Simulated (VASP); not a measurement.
Highest phonon frequency on the path of GaAs (zinc blende) against the volume, from finite displacements in a 3×3×3 supercell. Calculation: LDA (Ceperley-Alder, Perdew-Zunger), VASP's LDA PAW potentials (set 64) (plane waves; VASP). The long-range dipole term is left out, so there is no LO-TO splitting near Γ. Fit ln ω as a straight line in ln V.

| V (Å³/atom) | ln(ω/cm⁻¹) |
|---|---|
| 22.018 | 5.6186 |
| 22.899 | 5.5742 |
| 23.34 | 5.5445 |

Question: Fit the rows as the text says and predict the value at 21.578.

Answer: The slope is -1.25, a Grüneisen parameter of 1.25 for this mode. The line misses the rows by up to 0.0035 and gives 5.6450 at 21.578. The run gave 5.6416, -0.0034 from the line.

Runs of the series that failed, ran out of time, didn't relax or are held back are left out.

The compound is GaAs in the zinc blende structure.
